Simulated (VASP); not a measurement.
Computed with HSE06 screened hybrid, VASP's PBE PAW potentials (set 64) (plane waves; VASP 6.6.1).

VASP input:

**POSCAR**
```
GeSe
1
   11.3989820000     0.0000000000     0.0000000000
    0.0000000000     3.8352870000     0.0000000000
    0.0000000000     0.0000000000     4.7235970000
Ge Se
4 4
Direct
  0.1291000000   0.2500000000   0.1190000000
  0.8709000000   0.7500000000   0.8810000000
  0.3709000000   0.7500000000   0.6190000000
  0.6291000000   0.2500000000   0.3810000000
  0.8492800000   0.2500000000   0.5154700000
  0.1507200000   0.7500000000   0.4845300000
  0.6507200000   0.7500000000   0.0154700000
  0.3492800000   0.2500000000   0.9845300000
```

INCAR:
```
LREAL = .False.
LHFCALC = .True.
PRECFOCK = Fast
AEXX = 0.25
ISYM = 3
GGA = PE   # PBE
LCHARG = .False.
ISMEAR = 0   # Gaussian
NELM = 100   # most electronic steps
LASPH = .True.   # aspherical one-centre terms
LWAVE = .False.
SYSTEM = GeSe
LMAXMIX = 4
HFSCREEN = 0.2
ENCUT = 300   # plane-wave cut-off (eV)
SIGMA = 0.01   # width (eV)
ALGO = Normal
PREC = Accurate
ISIF = 2
EDIFF = 1E-6   # SCF stop (eV)
```

File KPOINTS:
```
Automatic mesh
0
Gamma
1 2 2
0 0 0
```

POTCAR, in this order: Ge_d Se (PBE.64 set). Program: vasp_std.

The run wrote:

File OSZICAR:
```
       N       E                     dE             d eps       ncg     rms          rms(c)
DAV:   1    -0.335771013899E+04   -0.33577E+04   -0.29436E+04   496   0.264E+03
DAV:   2    -0.402726681347E+04   -0.66956E+03   -0.64631E+03   392   0.767E+02
DAV:   3    -0.414818463609E+04   -0.12092E+03   -0.11534E+03   464   0.176E+02
DAV:   4    -0.415501778301E+04   -0.68331E+01   -0.67937E+01   432   0.473E+01
DAV:   5    -0.405058812084E+02    0.41145E+04   -0.23207E+01   456   0.400E+01    0.903E+00
DAV:   6    -0.397136239357E+02    0.79226E+00   -0.31098E+00   440   0.937E+00    0.607E+00
DAV:   7    -0.398170173643E+02   -0.10339E+00   -0.10691E+00   504   0.336E+00    0.417E+00
DAV:   8    -0.398060166361E+02    0.11001E-01   -0.47940E-02   464   0.142E+00    0.240E+00
DAV:   9    -0.397866511156E+02    0.19366E-01   -0.25063E-02   488   0.827E-01    0.126E+00
DAV:  10    -0.397853552146E+02    0.12959E-02   -0.13624E-02   464   0.401E-01    0.616E-01
DAV:  11    -0.397848986571E+02    0.45656E-03   -0.10281E-03   456   0.158E-01    0.330E-01
DAV:  12    -0.397845364609E+02    0.36220E-03   -0.33984E-04   448   0.102E-01    0.188E-01
DAV:  13    -0.397844846163E+02    0.51845E-04   -0.24648E-04   448   0.625E-02    0.105E-01
DAV:  14    -0.397844903023E+02   -0.56860E-05   -0.45972E-05   448   0.353E-02    0.599E-02
DAV:  15    -0.397844942335E+02   -0.39312E-05   -0.88335E-06   384   0.222E-02    0.337E-02
DAV:  16    -0.397844982914E+02   -0.40579E-05   -0.53318E-06   352   0.143E-02    0.190E-02
DAV:  17    -0.397845011177E+02   -0.28263E-05   -0.19899E-06   296   0.117E-02    0.114E-02
DAV:  18    -0.397845026729E+02   -0.15552E-05   -0.86852E-07   264   0.956E-03    0.715E-03
DAV:  19    -0.397845034820E+02   -0.80910E-06   -0.49781E-07   248   0.844E-03
   1 F= -.39784503E+02 E0= -.39784503E+02  d E =-.996229E-73
```

### OUTCAR
```
------------------------ aborting loop because EDIFF is reached ----------------------------------------
  FORCE on cell =-STRESS in cart. coord.  units (eV):
  Direction    XX          YY          ZZ          XY          YZ          ZX
  --------------------------------------------------------------------------------------
  Total       -7.8187385      4.6958571     -3.1996341      0.0000000     -0.0000000      0.0000000
  in kB      -60.6611303     36.4324753    -24.8241348      0.0000000     -0.0000000      0.0000000
  external PRESSURE =     -16.3509299 kB  Pullay stress =       0.0000000 kB
  volume of cell :      206.51
      direct lattice vectors                 reciprocal lattice vectors
    11.398982000  0.000000000  0.000000000     0.087727132  0.000000000  0.000000000
     0.000000000  3.835287000  0.000000000     0.000000000  0.260736680  0.000000000
     0.000000000  0.000000000  4.723597000     0.000000000  0.000000000  0.211703073
  FREE ENERGIE OF THE ION-ELECTRON SYSTEM (eV)
  ---------------------------------------------------
  free  energy   TOTEN  =       -39.7845034820 eV

  energy  without entropy=      -39.7845034820  energy(sigma->0) =      -39.78450348

  exchange ACFDT corr.  =         0.00000000  see jH, gK, PRB 81, 115126
```
(Selected blocks of OUTCAR.)

At this cut-off the stress carries a Pulay error, which pulls relaxed volumes low.

The structure comes from a computed database's GeSe entry; how it stands against other phases isn't given here. The cell was not relaxed at this level. The k-mesh is coarse (spacing up to 0.82 per Å, 2π included), so the numbers may not be converged in it. The run is one of a series of settings (KPOINTS 1×2×2 Γ-centred mesh against the base run), some of them coarse on purpose.
